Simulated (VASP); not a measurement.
# BIO (P1) in VASP: density of states with PBE

Aim: the density of states of BIO with PBE.

Program: VASP 6.6.1. These are calculated values, not measurements. Logs are shortened: lines on timing, memory, paths and dates and some standing lists are left out, and cuts for length are marked.

## (1) Starting point

The typed cell holds 6 atoms: a = 3.404 Å, b = 3.393 Å, c = 8.100 Å, α = 90.14°, β = 90.02°, γ = 90.01°.

The cell was built by a generator and needn't be a form met in nature.

## (2) Density of states, PBE

POSCAR

```
BIO
1.0
    3.4040741100     -0.0003969600     -0.0005329200
   -0.0003969600      3.3932073300     -0.0042683100
   -0.0012682900     -0.0101641600      8.0995449000
B I O
2 2 2
Direct
    0.7445980000      0.7259940000      0.3828600000
    0.2796990000      0.2535590000      0.6185470000
    0.2462040000      0.2645280000      0.1727700000
    0.7790990000      0.7410820000      0.8304060000
    0.7364010000      0.2506770000      0.5148740000
    0.2277940000      0.7750920000      0.4877080000
```

INCAR.step1

```
SYSTEM = BIO
PREC = Accurate ; ENCUT = 520
EDIFF = 1E-7 ; ISMEAR = 1
SIGMA = 0.045 ; LREAL = .FALSE.
LASPH = .TRUE. ; NELM = 100
ALGO = Normal ; ISIF = 2
LWAVE = .FALSE. ; LCHARG = .TRUE.
GGA = PE ; NBANDS = 25
```

KPOINTS.step1

```
Automatic mesh
0
Gamma
  5 5 3
  0 0.5 0.5
```

INCAR.step2

```
SYSTEM = BIO
PREC = Accurate ; ENCUT = 520
EDIFF = 1E-7 ; ISMEAR = -5
SIGMA = 0.045 ; LREAL = .FALSE.
LASPH = .TRUE. ; NELM = 100
ALGO = Normal ; ISIF = 2
LWAVE = .FALSE. ; LCHARG = .FALSE.
GGA = PE ; LORBIT = 11
NEDOS = 1001 ; ICHARG = 11
```

KPOINTS.step2

```
regular mesh
0
G
  8 8 5
  0 0 0
```

Potentials or basis: VASP PAW PBE potentials, release 64 (B, I, O).

On the command line:

```
$ cat potpaw_PBE.64/B/POTCAR potpaw_PBE.64/I/POTCAR potpaw_PBE.64/O/POTCAR > POTCAR
$ cp INCAR.step1 INCAR
$ cp KPOINTS.step1 KPOINTS
$ mpirun -np 1 vasp_std > vasp.out
$ cp INCAR.step2 INCAR
$ cp KPOINTS.step2 KPOINTS
$ mpirun -np 1 vasp_std > vasp.out
```

OUTCAR:

```text
SYSTEM = BIO
   PREC = Accurate
   ENCUT = 520
   EDIFF = 1E-7
   ISMEAR = -5
   LREAL = .FALSE.
   LASPH = .TRUE.
   NELM = 100
   ISIF = 2
   GGA = PE
   LORBIT = 11
   ICHARG = 11

 ion  position               nearest neighbor table
   1  0.745  0.726  0.383-   6 1.86   5 1.94   6 1.96   3 2.87
   2  0.280  0.254  0.619-   5 1.77   6 1.94   5 2.03
   3  0.246  0.265  0.173-   1 2.87
   4  0.779  0.741  0.830-
   5  0.736  0.251  0.515-   2 1.77   1 1.94   2 2.03
   6  0.228  0.775  0.488-   1 1.86   2 1.94   1 1.96

  LATTYP: Found a triclinic cell.
 ALAT       =     8.7737384809
 B/A-ratio  =     0.3867462023
 C/A-ratio  =     0.3879844587
 COS(alpha) =     0.0002334028
 COS(beta)  =     0.0003792114
 COS(gamma) =     0.3844265070

  Lattice vectors:

 A1 = (  -0.0016652500,   3.3830431700,   8.0952765900)
 A2 = (  -0.0003969600,   3.3932073300,  -0.0042683100)
 A3 = (  -3.4040741100,   0.0003969600,   0.0005329200)

Analysis of symmetry for initial positions (statically):
=====================================================================
 Subroutine PRICEL returns:
 Original cell was already a primitive cell.

 Routine SETGRP: Setting up the symmetry group for a
 triclinic supercell.

 Subroutine GETGRP returns: Found  1 space group operations
 (whereof  1 operations were pure point group operations)
 out of a pool of  2 trial point group operations.

The static configuration has the point symmetry C_1 .

Analysis of symmetry for dynamics (positions and initial velocities):
=====================================================================
 Subroutine PRICEL returns:
 Original cell was already a primitive cell.

 Routine SETGRP: Setting up the symmetry group for a
 triclinic supercell.

 Subroutine GETGRP returns: Found  1 space group operations
 (whereof  1 operations were pure point group operations)
 out of a pool of  2 trial point group operations.

The dynamic configuration has the point symmetry C_1 .

 Subroutine INISYM returns: Found  1 space group operations
 (whereof  1 operations are pure point group operations),
 and found     1 'primitive' translations

----------------------------------------------------------------------------------------

                                     Primitive cell

  volume of cell :      93.5555

  direct lattice vectors                    reciprocal lattice vectors
     3.404074110 -0.000396960 -0.000532920     0.293765648  0.000034425  0.000046043
    -0.000396960  3.393207330 -0.004268310     0.000034425  0.294706894  0.000369835
    -0.001268290 -0.010164160  8.099544900     0.000019347  0.000155307  0.123463925

  length of vectors
     3.404074175  3.393210038  8.099551377     0.293765654  0.294707128  0.123464024

  position of ions in fractional coordinates (direct lattice)
     0.744598000  0.725994000  0.382860000
     0.279699000  0.253559000  0.618547000
     0.246204000  0.264528000  0.172770000
     0.779099000  0.741082000  0.830406000
     0.736401000  0.250677000  0.514874000
     0.227794000  0.775092000  0.487708000

  ion indices of the primitive-cell ions
   primitive index   ion index
                 1           1
                 2           2
                 3           3
                 4           4
                 5           5
                 6           6

----------------------------------------------------------------------------------------

 KPOINTS: regular mesh

Automatic generation of k-mesh.
 Grid dimensions read from file:
 generate k-points for:    8    8    5

 Generating k-lattice:

  Cartesian coordinates                     Fractional coordinates (reciprocal lattice)
     0.036720706  0.000004303  0.000005755     0.125000000 -0.000000000  0.000000000
     0.000004303  0.036838362  0.000046229     0.000000000  0.125000000  0.000000000
     0.000003869  0.000031061  0.024692785     0.000000000  0.000000000  0.200000000

  Length of vectors
     0.036720707  0.036838391  0.024692805

  Shift w.r.t. Gamma in fractional coordinates (k-lattice)
     0.000000000  0.000000000  0.000000000

 TETIRR: Found    960 inequivalent tetrahedra from     1920

 Subroutine IBZKPT returns following result:
 ===========================================

 Found    162 irreducible k-points:

 Following reciprocal coordinates:
            Coordinates               Weight
  0.000000  0.000000  0.000000      1.000000
  0.125000  0.000000  0.000000      2.000000
  0.250000  0.000000  0.000000      2.000000
  0.375000 -0.000000  0.000000      2.000000
  0.500000  0.000000  0.000000      1.000000
 -0.000000  0.125000  0.000000      2.000000
[... 16 lines left out ...]
  0.125000  0.375000  0.000000      2.000000
  0.250000  0.375000  0.000000      2.000000
 [... further k-points ...]
   k-points           NKPTS =    162   k-points in BZ     NKDIM =    162   number of bands    NBANDS=     20
   number of dos      NEDOS =   1001   number of ions     NIONS =      6
   total plane-waves  NPLWV =  47040
   dimension x,y,z NGX =    28 NGY =   28 NGZ =   60
   dimension x,y,z NGXF=    56 NGYF=   56 NGZF=  120
   ions per type =               2   2   2
   NGX,Y,Z   is equivalent  to a cutoff of  13.67, 13.72, 12.32 a.u.
   NGXF,Y,Z  is equivalent  to a cutoff of  27.35, 27.44, 24.63 a.u.
 SYSTEM =  BIO
   PREC   = accura    normal or accurate (medium, high low for compatibility)
   ISTART =      0    job   : 0-new  1-cont  2-samecut
   ICHARG =     11    charge: 1-file 2-atom 10-const
   ISPIN  =      1    spin polarized calculation?
   LNONCOLLINEAR =      F non collinear calculations
   LSORBIT =      F    spin-orbit coupling
   LASPH  =      T    aspherical Exc in radial PAW
   ENCUT  =  520.0 eV  38.22 Ry    6.18 a.u.   6.33  6.31 15.06*2*pi/ulx,y,z
   NELM   =    100;   NELMIN=  2; NELMDL=  0     # of ELM steps
   EDIFF  = 0.1E-06   stopping-criterion for ELM
   LREAL  =      F    real-space projection
   EDIFFG = 0.1E-05   stopping-criterion for IOM
   NSW    =      0    number of steps for IOM
   IBRION =     -1    ionic relax: 0-MD 1-quasi-New 2-CG
   NFREE  =      0    steps in history (QN), initial steepest desc. (CG)
   ISIF   =      2    stress and relaxation
   ISYM   =      2    0-nonsym 1-usesym 2-fastsym
   POTIM  = 0.5000    time-step for ionic-motion
   TEBEG  =    0.0;   TEEND  =   0.0 temperature during run
   PSTRESS=    0.0 pullay stress
   NELECT =      32.0000    total number of electrons
   NUPDOWN=      -1.0000    fix difference up-down
   EMIN   =  10.00;   EMAX   =-10.00  energy-range for DOS
   EFERMI =   0.00;   METHOD = LEGACY
   ISMEAR =    -5;   SIGMA  =   0.04  broadening in eV -4-tet -1-fermi 0-gaus
   EFERMI_NEDOS =   21; number of points for ismear=-14 and -15
   IALGO  =     38    algorithm
   IMIX   =      4    mixing-type and parameters
     AMIX     =   0.40;   BMIX     =  1.00
     AMIX_MAG =   1.60;   BMIX_MAG =  1.00
  volume/ion in A,a.u.               =      15.59       105.22
  Fermi-wavevector in a.u.,A,eV,Ry     =   1.144902  2.163551 17.834531  1.310801
  Thomas-Fermi vector in A             =   2.281593
   LORBIT       =     11    0 simple, 1 ext, 2 COOP (PROOUT), +10 PAW based schemes
   GGA     = PE    functional components
   LHFCALC =     F    Hartree Fock is set to
   AEXX    =    0.0000 exact exchange contribution
   IVDW    =     0    specifies the selected vdW correction
   LEPSILON=     F    determine dielectric tensor
   LRPA    =     F    only Hartree local field effects (RPA)
 non-spin polarized calculation
 Fermi weights with tetrahedron method with Bloechl corrections
  energy-cutoff  :      520.00
  volume of cell :       93.56
 maximum number of plane-waves:      2541
 NGX is ok and might be reduce to    28

 number of electron      32.0000001 magnetization

 Free energy of the ion-electron system (eV)
  ---------------------------------------------------
  ext. energy  EPLUGINS =         0.00000000
  ---------------------------------------------------
  free energy    TOTEN  =       -22.80509717 eV

  energy without entropy =      -22.80509717  energy(sigma->0) =      -22.80509717

 E-fermi :   5.8028     XC(G=0): -10.4400

 val. band max:        5.9909656360   @ k =   0.0000  -0.3750   0.4000
 cond. band min:       5.7081697121   @ k =   0.2500   0.5000   0.2000
 fundamental gap:     -0.2827959239
 Fermi energy:         5.8028075728

 k-point     1 :       0.0000    0.0000    0.0000
  band No.  band energies     occupation
      1     -14.0426      2.00000
      2     -10.8060      2.00000
      3      -8.2319      2.00000
      4      -7.6140      2.00000
      5      -1.3354      2.00000
      6      -0.3277      2.00000
[... 12 lines left out ...]
     19       9.3182      0.00000
     20       9.4413      0.00000

 k-point     2 :       0.1250    0.0000    0.0000
  band No.  band energies     occupation
      1     -13.9365      2.00000
      2     -10.9434      2.00000
      3      -8.0950      2.00000
      4      -7.4958      2.00000
      5      -1.5013      2.00000
      6      -0.1322      2.00000
[... 12 lines left out ...]
     19       9.4147      0.00000
     20       9.7720      0.00000

 k-point     3 :       0.2500    0.0000    0.0000
  band No.  band energies     occupation
      1     -13.6274      2.00000
      2     -11.3322      2.00000
      3      -7.7153      2.00000
      4      -7.1867      2.00000
      5      -1.7472      2.00000
      6       0.2716      2.00000
[... 12 lines left out ...]
     19       9.6519      0.00000
     20      10.1377      0.00000

 k-point     4 :       0.3750   -0.0000    0.0000
  band No.  band energies     occupation
      1     -13.1454      2.00000
      2     -11.8990      2.00000
      3      -7.2114      2.00000
      4      -6.8577      2.00000
      5      -1.8583      2.00000
      6      -0.7296      2.00000
[... 12 lines left out ...]
     19      10.1340      0.00000
     20      10.5095      0.00000

 k-point     5 :       0.5000    0.0000    0.0000
  band No.  band energies     occupation
      1     -12.5958      2.00000
      2     -12.4851      2.00000
      3      -6.8810      2.00000
      4      -6.7821      2.00000
      5      -1.6712      2.00000
      6      -1.5383      2.00000
[... 12 lines left out ...]
     19      10.2148      0.00000
     20      10.4854      0.00000
[... 353 lines left out ...]
      6      -0.2524      2.00000
[... 12 lines left out ...]
     19       9.6893      0.00000
     20       9.9873      0.00000

 k-point    22 :      -0.0000    0.3750    0.0000
  band No.  band energies     occupation
      1     -13.1537      2.00000
      2     -11.8789      2.00000
      3      -7.2139      2.00000
      4      -6.8802      2.00000
      5      -1.2685      2.00000
      6      -0.2481      2.00000
[... 12 lines left out ...]
     19      10.1375      0.00000
     20      10.4618      0.00000

 k-point    23 :       0.1250    0.3750    0.0000
  band No.  band energies     occupation
      1     -13.0788      2.00000
      2     -11.8901      2.00000
      3      -7.0884      2.00000
      4      -6.7653      2.00000
      5      -1.4073      2.00000
      6      -0.4556      2.00000
[... 12 lines left out ...]
     19      10.2238      0.00000
     20      10.7066      0.00000

 k-point    24 :       0.2500    0.3750    0.0000
  band No.  band energies     occupation
      1     -12.8739      2.00000
      2     -11.9375      2.00000
      3      -6.7476      2.00000
      4      -6.4646      2.00000
      5      -2.0523      2.00000
      6      -1.0924      2.00000
[... 12 lines left out ...]
     19      10.0714      0.00000
     20      10.4065      0.00000

 [... further k-points ...]

------------------------ aborting loop because EDIFF is reached ----------------------------------------

  FORCE on cell =-STRESS in cart. coord.  units (eV):
  Direction    XX          YY          ZZ          XY          YZ          ZX
  --------------------------------------------------------------------------------------
  -------------------------------------------------------------------------------------
  Total       -8.8271055     -4.1612518     -2.9322785     -0.1944076     -0.7793729      0.3878248
  in kB     -151.1678999    -71.2631905    -50.2165046     -3.3293129    -13.3470897      6.6416639
  external PRESSURE =     -90.8825317 kB  Pullay stress =       0.0000000 kB

 VOLUME and BASIS-vectors are now :
 -----------------------------------------------------------------------------
  energy-cutoff  :      520.00
  volume of cell :       93.56
      direct lattice vectors                 reciprocal lattice vectors
     3.404074110 -0.000396960 -0.000532920     0.293765648  0.000034425  0.000046043
    -0.000396960  3.393207330 -0.004268310     0.000034425  0.294706894  0.000369835
    -0.001268290 -0.010164160  8.099544900     0.000019347  0.000155307  0.123463925

 POSITION                                       TOTAL-FORCE (eV/Angst)
 -----------------------------------------------------------------------------------
      2.53389      2.45926      3.09750         0.370935     -0.494570      4.121176
      0.95123      0.85398      5.00872         0.890666     -0.480464     -4.193414
      0.83777      0.89574      1.39810         0.099752      0.216476     -0.023559
      2.65076      2.50590      6.72233        -0.078000      0.069866      0.051833
      2.50601      0.84507      4.16878        -1.479838      1.176855     -0.105056
      0.77450      2.62500      3.94678         0.196485     -0.488163      0.149020
 -----------------------------------------------------------------------------------
    total drift:                               -0.003276     -0.003264     -0.001707

  FREE ENERGIE OF THE ION-ELECTRON SYSTEM (eV)
  ---------------------------------------------------
  free  energy   TOTEN  =       -22.8050971734 eV

  energy  without entropy=      -22.8050971734  energy(sigma->0) =      -22.80509717

 total charge

# of ion       s       p       d       tot
------------------------------------------
    1        0.597   0.641   0.000   1.238
    2        0.599   0.653   0.000   1.252
    3        1.554   2.644   0.044   4.241
    4        1.554   2.643   0.043   4.240
    5        1.590   3.299   0.000   4.889
    6        1.591   3.280   0.000   4.871
--------------------------------------------------
tot          7.485  13.160   0.087  20.732
```

Run time: 3.6 min. Hardware: 1 thread of Intel Xeon Platinum 8488C (Sapphire Rapids), shared host; peak memory 0.4 GiB.

What came out:

| Quantity | Value |
| --- | --- |
| Valence electrons inside the program's atomic spheres | B 1.24, 1.25; I 4.24; O 4.89, 4.87 |

Levels at points of the mesh, in eV from the Fermi level:
```tsv
k point	band 12	band 13	band 14	band 15	band 16	band 17	band 18	band 19	band 20
(0.00, 0.00, 0.00)	-0.73	-0.57	-0.50	-0.17	-0.10	0.07	1.04	3.52	3.64
(0.50, 0.00, 0.00)	-3.49	-1.71	-1.45	0.62	0.72	1.20	1.26	4.41	4.68
(0.00, 0.50, 0.00)	-3.48	-1.98	-1.67	0.56	0.61	1.12	1.40	4.75	4.85
(0.50, 0.50, 0.00)	-2.52	-2.24	-2.11	-0.74	-0.71	-0.42	-0.37	3.06	3.12
```

States per cell in windows of 0.5 eV (zero at the Fermi level; states under -8 eV left out):
| from (eV) | total | O6_p | O5_p | I4_p | I3_p | B2_p | B1_p |
| --- | --- | --- | --- | --- | --- | --- | --- |
| -8.0 | 1.10 | 0.16 | 0.17 | 0.01 | 0.02 | 0.01 | 0.01 |
| -7.5 | 0.94 | 0.12 | 0.13 | 0.02 | 0.02 | 0.01 | 0.01 |
| -7.0 | 0.46 | 0.05 | 0.06 | 0.02 | 0.02 | 0.01 | 0.01 |
| -6.5 | 0.91 | 0.14 | 0.16 | 0.04 | 0.04 | 0.04 | 0.04 |
| -6.0 | 1.77 | 0.25 | 0.28 | 0.09 | 0.10 | 0.07 | 0.07 |
| -5.5 | 1.32 | 0.21 | 0.19 | 0.09 | 0.08 | 0.05 | 0.05 |
| -5.0 | 0.96 | 0.14 | 0.13 | 0.08 | 0.08 | 0.04 | 0.03 |
| -4.5 | 1.87 | 0.19 | 0.20 | 0.23 | 0.23 | 0.05 | 0.06 |
| -4.0 | 1.65 | 0.24 | 0.22 | 0.17 | 0.17 | 0.06 | 0.06 |
| -3.5 | 1.32 | 0.20 | 0.20 | 0.14 | 0.14 | 0.04 | 0.04 |
| -3.0 | 1.65 | 0.24 | 0.24 | 0.19 | 0.20 | 0.04 | 0.05 |
| -2.5 | 1.43 | 0.23 | 0.22 | 0.18 | 0.17 | 0.03 | 0.04 |
| -2.0 | 2.18 | 0.32 | 0.33 | 0.29 | 0.29 | 0.05 | 0.05 |
| -1.5 | 1.84 | 0.26 | 0.25 | 0.29 | 0.29 | 0.04 | 0.03 |
| -1.0 | 2.26 | 0.25 | 0.26 | 0.44 | 0.43 | 0.03 | 0.03 |
| -0.5 | 1.83 | 0.16 | 0.15 | 0.38 | 0.38 | 0.03 | 0.03 |
| 0.0 | 1.07 | 0.05 | 0.05 | 0.22 | 0.22 | 0.03 | 0.03 |
| 0.5 | 1.00 | 0.06 | 0.05 | 0.13 | 0.12 | 0.06 | 0.05 |
| 1.0 | 1.27 | 0.08 | 0.07 | 0.15 | 0.15 | 0.06 | 0.06 |
| 1.5 | 0.64 | 0.05 | 0.05 | 0.07 | 0.07 | 0.02 | 0.02 |
| 2.0 | 0.00 | 0.00 | 0.00 | 0.00 | 0.00 | 0.00 | 0.00 |
| 2.5 | 0.00 | 0.00 | 0.00 | 0.00 | 0.00 | 0.00 | 0.00 |
| 3.0 | 0.10 | 0.00 | 0.00 | 0.00 | 0.00 | 0.02 | 0.01 |
| 3.5 | 1.17 | 0.04 | 0.03 | 0.03 | 0.03 | 0.23 | 0.20 |
| 4.0 | 1.86 | 0.10 | 0.08 | 0.04 | 0.04 | 0.36 | 0.34 |
| 4.5 | 0.87 | 0.06 | 0.05 | 0.02 | 0.02 | 0.15 | 0.17 |
| 5.0 | 0.00 | 0.00 | 0.00 | 0.00 | 0.00 | 0.00 | 0.00 |
| 5.5 | 0.00 | 0.00 | 0.00 | 0.00 | 0.00 | 0.00 | 0.00 |

Caveat: the k mesh is coarse (spacing up to 0.37 Å⁻¹), so the values aren't converged; tetrahedron occupations give inexact forces and stress in metals. The run has no spin-orbit coupling, so splittings on I are missing.
